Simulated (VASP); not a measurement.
Input:

```
C
1.0
    0.00000     1.77332     1.77332
    1.78672    -0.01340     1.78672
    1.78672     1.78672    -0.01340
C
2
Direct
  0.00017   0.99983   0.99983
  0.24983   0.25017   0.25017
```

Level of theory: PBE GGA, VASP's PBE PAW potentials (set 64) (plane waves; VASP). Numerical set-up: 600 eV cut-off, 12×12×12 Γ-centred mesh, Gaussian smearing of 0.050 eV, potentials C.

Question: Give the stress tensor in GPa (positive for a compressed cell).

Answer: 
```
-0.67   0.00   0.00
 0.00  -0.53   8.38
 0.00   8.38  -0.53
```
The pressure is its mean diagonal, -0.58 GPa.

The compound is C in the diamond structure. This cell was strained or had an atom moved on purpose. Symmetry was kept, so distortions that lower it aren't found.
